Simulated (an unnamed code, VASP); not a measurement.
# Cross-check of NbN (NbN strained to the junction's net) between VASP and the unnamed code

Wanted: the spread between two codes on one cell, functional and k mesh. The cell is generated by rule, not measured, and may not be a known phase. The structure shown is the end of the unnamed-code relaxation below.

Program: the unnamed code. Level of theory: plane waves, with VASP 6.6.1 beside it; PBE with D3(BJ). Results are calculated unless marked as measured.

### 1. Set-up

It takes space group R-3m (No. 166, trigonal). The conventional cell has a = 3.125 Å, b = 3.125 Å, c = 7.522 Å, α = 90.00°, β = 90.00°, γ = 120.00°. Nearest to Nb lie 6 N at 2.20 Å. Nearest to N lie 6 Nb at 2.20 Å. Farther neighbours and most contacts between anions are not listed.

### 2. The unnamed code: relaxation, PBE with D3(BJ)

The unnamed code runs on its default PAW (the set named soft_2) files.

This run makes the geometry at which the two programs are then compared.

Contents of input.yaml:

```yaml
crystal:
  lattice:
    - [3.125, 0.0, 0.0]
    - [-1.5625, 2.7063293868, 0.0]
    - [0.0, 0.0, 7.6563709557]
  atoms:
    - { symbol: Nb, position: [0.0, 0.0, 0.0] }
    - { symbol: "N", position: [0.3333333333, 0.6666666667, 0.1666666667] }
    - { symbol: Nb, position: [0.6666666667, 0.3333333333, 0.3333333333] }
    - { symbol: "N", position: [0.0, 0.0, 0.5] }
    - { symbol: Nb, position: [0.3333333333, 0.6666666667, 0.6666666667] }
    - { symbol: "N", position: [0.6666666667, 0.3333333333, 0.8333333333] }
kpoints:
  mp_grid: { grid: [12, 12, 4] }
scf:
  occupations: { method: fermi_dirac, width: 0.1 }
  max_iter: 150
hamiltonian:
  xc: pbe
  dispersion: d3bj
relax:
  f_tol: 0.01
  max_steps: 40
  cell: { fix: [a, b, angles] }
```

The run is started by

```bash
dft run input.yaml --threads 8 --pin off --max-ram 24576MiB --backend cpu --events-out ev --progress --plain --runs-dir out
```

Numbers of over 12 decimals in the logs are rounded to 6 here.

What it wrote:

```text
Engine: dft, aarch64-unknown-linux-gnu
Pseudopotentials: kind: paw
Pseudopotential: Nb, paw, valence charge 13, recommended cutoff 420 eV (normal), Nb.paw
Pseudopotential: N, paw, valence charge 5, recommended cutoff 420 eV (normal), N.paw
Functional definition: PBE
  parameter kappa = 0.804
  parameter beta = 0.066725
  exchange = pbe_x(kappa = kappa, mu = beta*pi^2/3)
  correlation = pbe_c(beta = beta)
Crystal: 6 atoms, lattice volume = 64.752 Å³
Basis set: ecut = 420 eV, 1249 PW (Γ), exchange–correlation on 48×48×108 points (8 copies of the dense FFT grid, shifted against one another)
Bands: 33, of which v1, the nominal top of the filled ones, is band 27 counted from 1 (26 counted from 0)
Symmetry: 36 space group operations
Space group: R-3m (ITA 166), of the structure as read, at distance tolerance 4.0e-5 Å
k-points: 69 of 576
Non-local potential: Nb, projectors of the file, l = 0: 3, l = 1: 2, l = 2: 2, l = 3: 1
Non-local potential: N, projectors of the file, l = 0: 2, l = 1: 2, l = 2: 1
PAW form: soft (Blöchl's): semilocal exchange-correlation on the pseudo side does not see the compensation charge
PAW one-centre angular grid: Nb, 590 points (default); XC on 64 Gauss nodes
PAW one-centre angular grid: N, 110 points (default); XC on 64 Gauss nodes
Initial density: superposition of atomic densities (neutral atoms: chi_scale 0, normalization atom), corrected by the library's trained network
Initial wavefunctions: pseudopotential atomic-orbital guess
Functional: x = pbe(κ = 0.804, μ = 0.219515), c = pbe(β = 0.066725)
SCF iter   1: F=—  HF=-14817.679526 eV  |F-HF|=—  |Δ(HF+E_count)|=         —  Δρ=1.96e-3  dr2=9.58e-4  ethr=1.77e-3  ⟨swp⟩=5.3  Hψ=19950  notcnv=0  defer=14
automatic band count: the SCF goes on with 39 bands, as 33 were too few: the levels above may hold too much charge
preconditioner: auto → Kerker (q_TF=auto, 2.647 Å⁻¹)  [metal: Δε(μ)=0.005 eV  Ē_g=10.001 eV  σ=0.100 eV  W_gap=0.01  n_scr=24 (ndim 8)  ℏωp=25.3 eV  f_vac=0.000  D(μ)=2.91/eV (n_scr^D=36)]
SCF iter   2: F=—  HF=-14817.679079 eV  |F-HF|=—  |Δ(HF+E_count)|=   4.47e-4  Δρ=1.24e-3  dr2=5.04e-4  ethr=1.77e-6  ⟨swp⟩=2.0  Hψ=4774  notcnv=0  defer=12
SCF iter   3: F=—  HF=-14817.679333 eV  |F-HF|=—  |Δ(HF+E_count)|=   2.54e-4  Δρ=2.63e-4  dr2=4.00e-5  ethr=9.33e-7  ⟨swp⟩=2.0  Hψ=3482  notcnv=0  defer=12
SCF iter   4: F=—  HF=-14817.679363 eV  |F-HF|=—  |Δ(HF+E_count)|=   3.01e-5  Δρ=1.13e-4  dr2=7.78e-6  ethr=7.40e-8  ⟨swp⟩=2.1  Hψ=2975  notcnv=0  defer=12
iter 5 did not close the SCF: its close was put off for the readings that it lacked (scf_convergence_deferred on its scf_iter line)
SCF iter   5: F=-14817.679363 eV  HF=-14817.679363 eV  |F-HF|=6.49e-9  |Δ(HF+E_count)|=   3.03e-7  Δρ=1.47e-5  dr2=9.87e-8  ethr=1.44e-8  ⟨swp⟩=2.0  Hψ=3353  notcnv=0  defer=12
SCF iter   6: F=-14817.679363 eV  HF=-14817.679363 eV  |F-HF|=5.93e-10  |Δ(HF+E_count)|=   2.93e-8  Δρ=2.23e-6  dr2=1.68e-9  ethr=1.83e-10  ⟨swp⟩=2.2  Hψ=8319  notcnv=0
SCF 1 converged in 6 iterations: F = -14817.679363 eV  dr2 = 1.68e-9
  greatest PAW one-centre occupation: 0.998 electrons in one spin orbital (limit 2), on the Nb atom at site 4 (counted from 0), in its partial waves of l = 0
relax step   1: F+E_penalty+E_count = -14817.67936280 eV  Δ(F+E_penalty+E_count) = +0.000e0 eV  max|allowed force component| = 5.783e-27 eV/Å  Δτ_max = 0.0000 Å  P = -7.245 GPa  Ω = 64.752 Å³  fix = [a, b, alpha, beta, gamma]  reactions: a -7.062, b -7.062 GPa  (6 SCF iters, dr2 threshold 1.00e-7 eV, accepted)
[...]
relax step   5: F+E_penalty+E_count = -14817.70698117 eV  Δ(F+E_penalty+E_count) = +2.492e-3 eV  max|allowed force component| = 2.916e-28 eV/Å  Δτ_max = 0.0000 Å  P = -1.946 GPa  Ω = 63.631 Å³  fix = [a, b, alpha, beta, gamma]  reactions: a -2.859, b -2.859 GPa  stress off target by 1.20e-1 GPa on what of the cell is left free  SCF on the basis re-selected at this cell (its energy is not comparable with the rows above)  (8 SCF iters)
[...]
relax step   6: F+E_penalty+E_count = -14817.70703253 eV  Δ(F+E_penalty+E_count) = -5.136e-5 eV  max|allowed force component| = 2.099e-27 eV/Å  Δτ_max = 0.0000 Å  P = -1.862 GPa  Ω = 63.614 Å³  energy of the carried Pulay correction = +4.504e-5 eV  fix = [a, b, alpha, beta, gamma]  reactions: a -2.793, b -2.793 GPa  (6 SCF iters, dr2 threshold 3.62e-8 eV, accepted)
[...]
relax step   7: F+E_penalty+E_count = -14817.70697462 eV  Δ(F+E_penalty+E_count) = +5.790e-5 eV  max|allowed force component| = 1.449e-27 eV/Å  Δτ_max = 0.0000 Å  P = -1.862 GPa  Ω = 63.614 Å³  fix = [a, b, alpha, beta, gamma]  reactions: a -2.793, b -2.793 GPa  stress off target by 1.35e-3 GPa on what of the cell is left free  SCF on the basis re-selected at this cell (its energy is not comparable with the rows above)  (7 SCF iters)
basis re-selected at this cell: Δ(F+E_penalty+E_count) = +5.790e-5 eV, ΔP = -0.001 GPa vs the last step (what re-selecting the basis moved, of the pressure what is left beyond the Pulay correction that the steps carried, after the strain that the cell walked since its last selection, with what the two solves' SCF thresholds leave and, on support functions, any second-order correction that the steps lacked; it is no m [...]
SCF converged after 7 iterations
Free energy (F): -14817.706975 eV
Harris-Foulkes:  -14817.706975 eV  (|F-HF|=7.28e-12)
Internal energy: -14817.614166 eV  (E = F + TS)
E sigma→0 (E₀):  -14817.660570 eV
Entropy (-TS):   -0.092809 eV (-15.468 meV/atom)
Fermi energy:    20.585276 eV
--- Per-component energies (eV) ---
  E_band       = -29.826251
  E_kinetic    = 1587.160438
  E_local      = -2167.565566  (includes V_loc(G=0)·N_el)
  E_nonlocal   = 491.440207
  E_hartree    = 655.994942
  E_xc         = -712.201370
  E_vxc        = -875.525875  (∫ρ·V_xc dr)
  E_paw        = -9600.334813  (= ΣΔE_a)
  E_vpaw       = -377.325615  (= ΣTr[D̂ρ^β])
  E_aug_tail   = 0.000275  (compensation charges beyond the density's cutoff)
  E_ewald      = -5069.053014
  E_disp       = -3.055266  (pairwise vdW)
  E_smearing   = -0.092809  (= −TS)
  E_closure    = 0.000000  (closes the sum)
  Σ components = -14817.706975   (vs F -14817.706975, Δ=0.00e0)
--- Forces (eV/Å), atoms counted from 1 ---
  atom   1  Nb    -0.00000000     0.00000000     0.00000000
  atom   2  N     -0.00000000     0.00000000     0.00000000
  atom   3  Nb     0.00000000    -0.00000000     0.00000000
  atom   4  N      0.00000000     0.00000000     0.00000000
  atom   5  Nb     0.00000000     0.00000000     0.00000000
  atom   6  N      0.00000000    -0.00000000    -0.00000000
  max |Σ_I F_I| component: 1.66e-27 eV/Å
--- Stress (GPa, compression-positive) ---
       -2.793030       0.000000       0.000000
        0.000000      -2.793030      -0.000000
        0.000000      -0.000000      -0.001347
  P = ⅓ Tr σ = -1.8625 GPa (-18.625 kbar)
--- Relaxed structure (5 steps of the walk, 5 accepted, 2 SCFs on fresh bases) ---
  F+E_penalty+E_count = -14817.70697462 eV   max|allowed force component| = 1.449e-27 eV/Å   (the final SCF, on the basis selected at the relaxed cell)
  cell:  # Å, volume = 63.6144 Å³
    - [3.125000, 0, 0]
    - [-1.562500, 2.706329, 0]
    - [0, 0, 7.521846]
  atoms:
    - { symbol: Nb, position: [0, 0, 0] }
    - { symbol: N, position: [0.333333, 0.666667, 0.166667] }
    - { symbol: Nb, position: [0.666667, 0.333333, 0.333333] }
    - { symbol: N, position: [0, 0, 0.5] }
    - { symbol: Nb, position: [0.333333, 0.666667, 0.666667] }
    - { symbol: N, position: [0.666667, 0.333333, 0.833333] }
```

The job ended after 6.7 s (8 threads of Arm Neoverse V2, shared host; peak memory 0.51 GiB).

Reading the cycles: dr2 is the Hartree energy of the density residual (eV), the measure of convergence; HF is the Harris–Foulkes estimate of the energy, which meets the free energy F at convergence.

### 3. VASP: single point, PBE with D3(BJ)

The same cell, functional, mesh and smearing now go to VASP, with its own data sets.

Lines of VASP's logs that name or quote its potential files are left out.

Contents of INCAR:

```
SYSTEM = NbN
PREC = Accurate
ENCUT = 520
EDIFF = 1E-7
ISMEAR = -1
SIGMA = 0.1
LREAL = .False.
LASPH = .True.
NELM = 100
ALGO = Normal
ISIF = 2
LWAVE = .False.
LCHARG = .True.
GGA = PE
IVDW = 12
LELF = .True.
LVHAR = .True.
NBANDS = 36
```

Contents of POSCAR:

```
NbN
1.0
    3.1250000000      0.0000000000      0.0000000000
   -1.5625000000      2.7063293868      0.0000000000
    0.0000000000      0.0000000000      7.5218464089
Nb N
3 3
Direct
    0.0000000000      0.0000000000      0.0000000000
    0.6666666667      0.3333333333      0.3333333333
    0.3333333333      0.6666666667      0.6666666667
    0.3333333333      0.6666666667      0.1666666667
    0.0000000000      0.0000000000      0.5000000000
    0.6666666667      0.3333333333      0.8333333333
```

Contents of KPOINTS:

```
Automatic mesh
0
Gamma
  12 12 4
  0 0 0
```

PAW data sets: Nb_sv and N (PBE family, release 64).

The run is started by

```bash
mpirun -np 1 vasp_std > vasp.out
```

What it wrote:

```text
[banner, memory and clock lines left out]
POSCAR found type information on POSCAR NbN
 POSCAR found :  2 types and       6 ions
 LDA part: xc-table for (Slater+PW92), standard interpolation
 POSCAR, INCAR and KPOINTS ok, starting setup
 FFT: planning ... GRIDC
 FFT: planning ... GRID_SOFT
 FFT: planning ... GRID
 WAVECAR not read
 entering main loop
N       E                     dE             d eps       ncg     rms          rms(c)
DAV:   1     0.659724808207E+03    0.65972E+03   -0.29902E+04  4976   0.160E+03
DAV:   2    -0.147637776860E+02   -0.67449E+03   -0.65747E+03  5840   0.633E+02
DAV:   3    -0.687943871325E+02   -0.54031E+02   -0.52941E+02  8616   0.147E+02
DAV:   4    -0.718862436680E+02   -0.30919E+01   -0.30654E+01  8440   0.284E+01
DAV:   5    -0.719926044544E+02   -0.10636E+00   -0.10586E+00  8048   0.552E+00    0.222E+01
DAV:   6    -0.618561838949E+02    0.10136E+02   -0.60069E+01  7560   0.417E+01    0.762E+00
DAV:   7    -0.616594890106E+02    0.19669E+00   -0.45631E+00  9012   0.118E+01    0.474E+00
DAV:   8    -0.616315411912E+02    0.27948E-01   -0.33322E-01  6800   0.337E+00    0.117E+00
DAV:   9    -0.616298035010E+02    0.17377E-02   -0.59436E-02  9528   0.170E+00    0.545E-01
DAV:  10    -0.616304304842E+02   -0.62698E-03   -0.88364E-03  7432   0.740E-01    0.204E-01
DAV:  11    -0.616302969863E+02    0.13350E-03   -0.13914E-03  7560   0.304E-01    0.735E-02
DAV:  12    -0.616302956285E+02    0.13579E-05   -0.51047E-05  8240   0.474E-02    0.305E-02
DAV:  13    -0.616302941807E+02    0.14478E-05   -0.43153E-06  8208   0.154E-02    0.731E-03
DAV:  14    -0.616302943146E+02   -0.13389E-06   -0.80033E-07  6904   0.571E-03    0.112E-03
DAV:  15    -0.616302942288E+02    0.85774E-07   -0.39121E-08  4328   0.180E-03
   1 F= -.64684747E+02 E0= -.64638314E+02  d E =-.928660E-01
```

From OUTCAR (step 3):

```text
 ion  position               nearest neighbor table
   1  0.000  0.000  0.000-   4 2.20   6 2.20   4 2.20   6 2.20   6 2.20   4 2.20
   2  0.667  0.333  0.333-   4 2.20   4 2.20   5 2.20   4 2.20   5 2.20   5 2.20
   3  0.333  0.667  0.667-   6 2.20   6 2.20   5 2.20   6 2.20   5 2.20   5 2.20
   4  0.333  0.667  0.167-   2 2.20   2 2.20   1 2.20   2 2.20   1 2.20   1 2.20
   5  0.000  0.000  0.500-   2 2.20   3 2.20   3 2.20   2 2.20   2 2.20   3 2.20
   6  0.667  0.333  0.833-   3 2.20   3 2.20   1 2.20   3 2.20   1 2.20   1 2.20

   3 primitive cells build up your supercell.

   3 primitive cells build up your supercell.

----------------------------------------------------------------------------------------

  volume of cell :      21.2048

  direct lattice vectors                    reciprocal lattice vectors
    -1.562500000 -0.902109796 -2.507282137    -0.320000000 -0.184752086 -0.132946081
    -0.000000000  1.804219591 -2.507282136     0.000000000  0.369504172 -0.132946081
     1.562500000 -0.902109796 -2.507282136     0.320000000 -0.184752086 -0.132946081

[...]
7     -18.6922      2.00000
      8     -18.6922      2.00000
      9     -18.6922      2.00000
     10     -18.2518      2.00000
     11     -18.2518      2.00000
     12     -18.2518      2.00000
     13      -2.0162      2.00000
     14      -2.0162      2.00000
     15      -2.0162      2.00000
     16       6.4846      2.00000
     17       6.4846      2.00000
     18       6.4846      2.00000
     19       7.8536      2.00000
     20       7.8536      2.00000
     21       7.8536      2.00000
     22       7.9286      2.00000
     23       7.9286      2.00000
     24       7.9286      2.00000
     25      13.2344      1.99889
     26      13.2344      1.99889
     27      13.2344      1.99889
     28      15.4639      0.00000
     29      15.4639      0.00000
     30      15.4639      0.00000
     31      15.7776      0.00000
     32      15.7776      0.00000
     33      15.7776      0.00000
     34      17.7758      0.00000
     35      17.7758      0.00000
     36      17.7758      0.00000

 k-point    20 :       0.0000    0.0000    0.2500
  band No.  band energies     occupation
      1     -42.4062      2.00000
      2     -42.3439      2.00000
      3     -42.2808      2.00000
      4     -19.0603      2.00000
      5     -18.6088      2.00000
      6     -18.1752      2.00000
      7     -18.1752      2.00000
      8     -18.1311      2.00000
      9     -18.1311      2.00000
     10     -18.1220      2.00000
     11     -18.0863      2.00000
     12     -18.0863      2.00000
     13      -3.4742      2.00000
     14      -2.4459      2.00000
     15      -1.2664      2.00000
     16       5.1672      2.00000
     17       6.9744      2.00000
     18       6.9744      2.00000
     19       7.2406      2.00000
     20       8.0997      2.00000
     21       8.0997      2.00000
     22       9.9847      2.00000
     23      10.0295      2.00000
     24      10.0295      2.00000
     25      12.1432      2.00000
     26      12.1432      2.00000
     27      12.4748      2.00000
     28      13.4791      1.98724
     29      13.4791      1.98724
     30      13.4894      1.98586
     31      14.5604      0.00625
     32      14.5604      0.00625
     33      15.2224      0.00001
     34      15.2224      0.00001
     35      15.3600      0.00000
     36      17.6502      0.00000

 k-point    21 :       0.0833    0.0000    0.2500
  band No.  band energies     occupation
      1     -42.3988      2.00000
      2     -42.3382      2.00000
      3     -42.2772      2.00000
      4     -19.0369      2.00000
      5     -18.6133      2.00000
      6     -18.2343      2.00000
      7     -18.1987      2.00000
      8     -18.1725      2.00000
      9     -18.1719      2.00000
     10     -18.1374      2.00000
     11     -18.0884      2.00000
     12     -18.0813      2.00000
     13      -3.3481      2.00000
     14      -2.4186      2.00000
     15      -1.3493      2.00000
     16       5.2781      2.00000
     17       6.9369      2.00000
     18       6.9526      2.00000
     19       7.2150      2.00000
     20       8.1370      2.00000
     21       8.4371      2.00000
     22       9.3449      2.00000
     23       9.5220      2.00000
     24      10.0165      2.00000
     25      12.1158      2.00000
     26      12.4266      2.00000
     27      12.5271      2.00000
     28      12.7762      1.99999
     29      14.0932      0.50221
     30      14.2386      0.14525
     31      14.5015      0.01124
     32      14.8298      0.00042
     33      14.9406      0.00014
     34      15.3964      0.00000
     35      15.8304      0.00000
     36      16.8430      0.00000

 k-point    22 :       0.0000    0.0833    0.2500
  band No.  band energies     occupation
      1     -42.3987      2.00000
      2     -42.3385      2.00000
      3     -42.2771      2.00000
      4     -19.0380      2.00000
      5     -18.6156      2.00000
      6     -18.2039      2.00000
      7     -18.2021      2.00000
      8     -18.1939      2.00000
      9     -18.1682      2.00000
     10     -18.1122      2.00000
     11     -18.1114      2.00000
     12     -18.0895      2.00000
     13      -3.3559      2.00000
     14      -2.3947      2.00000
     15      -1.3691      2.00000
     16       5.3104      2.00000
     17       7.0142      2.00000
     18       7.0303      2.00000
     19       7.1805      2.00000
     20       7.8245      2.00000
     21       8.4706      2.00000
     22       8.9750      2.00000
     23      10.0616      2.00000
     24      10.1362      2.00000
     25      11.6186      2.00000
     26      12.8267      1.99998
     27      12.9919      1.99990
     28      13.1327      1.99960
     29      13.2967      1.99793
     30      14.1034      0.46454
     31      14.2483      0.13268
     32      14.4632      0.01644
     33      15.3491      0.00000
     34      15.5512      0.00000
     35      15.8364      0.00000
     36      16.6041      0.00000

 [... further k-points ...]

------------------------ aborting loop because EDIFF is reached ----------------------------------------

 Edisp (eV)   -3.05445

 E8    (eV) :    -1.3279

  FORCE on cell =-STRESS in cart. coord.  units (eV):
  Direction    XX          YY          ZZ          XY          YZ          ZX
  --------------------------------------------------------------------------------------
  augment    65.93514    65.93517    66.18556     0.00003    -0.00000    -0.00000
  -------------------------------------------------------------------------------------
  Total      -1.33778    -1.33778    -0.22204     0.00000     0.00000     0.00000
  in kB     -33.69309   -33.69309    -5.59213     0.00000     0.00000     0.00000
  external pressure =      -24.33 kB  Pullay stress =        0.00 kB

 VOLUME and BASIS-vectors are now :
 -----------------------------------------------------------------------------
  energy-cutoff  :      520.00
  volume of cell :       63.61
      direct lattice vectors                 reciprocal lattice vectors
     3.125000000  0.000000000  0.000000000     0.320000000  0.184752086  0.000000000
    -1.562500000  2.706329387  0.000000000     0.000000000  0.369504172  0.000000000
     0.000000000  0.000000000  7.521846409     0.000000000  0.000000000  0.132946081

 POSITION                                       TOTAL-FORCE (eV/Angst)
 -----------------------------------------------------------------------------------
      0.00000      0.00000      0.00000        -0.000000     -0.000000     -0.000000
      1.56250      0.90211      2.50728         0.000000      0.000000      0.000000
     -0.00000      1.80422      5.01456         0.000000     -0.000000     -0.000000
     -0.00000      1.80422      1.25364         0.000000     -0.000000     -0.000000
      0.00000      0.00000      3.76092        -0.000000     -0.000000     -0.000000
      1.56250      0.90211      6.26821        -0.000000     -0.000000     -0.000000
 -----------------------------------------------------------------------------------
    total drift:                                0.000000      0.000000     -0.000000

  FREE ENERGIE OF THE ION-ELECTRON SYSTEM (eV)
  ---------------------------------------------------
  free  energy   TOTEN  =       -64.6847466433 eV

  energy  without entropy=      -64.5918806911  energy(sigma->0) =      -64.63831367

[... 2 further parts left out ...]
```

The run ends at a pressure of -2.43 GPa.

### 4. Differences

Known differences besides the potentials themselves: the cutoff is 420 eV in the unnamed code and 520 eV in VASP; the unnamed code's pressure holds a Pulay correction, VASP's none. Total energies have different zeros and are not compared.

The two programs side by side:

```tsv
quantity	unnamed code	VASP	difference
pressure (GPa)	-1.86	-2.43	+0.57
```

### 5. Results

```
difference in pressure (single point, PBE with D3(BJ)) : 0.57 GPa
```

The difference in pressure is 0.57 GPa (single point, PBE with D3(BJ)), within the 1 GPa picked in this series as the mark of a large difference. 1 further pair of this series is not shown here. Such differences can come from data sets, numerical settings and the points named under the comparisons, not from the functional's error against experiment.

[Lines on the potential files, build, host, timing and source positions are cut from VASP's logs without a mark.]

[Logs are printed without paths, hosts, clocks, repeated set-up lines and the standing remarks that a program may print on its own settings, such as how far it seeks lower states.]

[Hosts, paths, dates, database ids (printed as entryN), source tags and the programs' standing remarks are cut or masked in the printed files.]

[VASP runs that did not converge can be left out without a line of their own.]
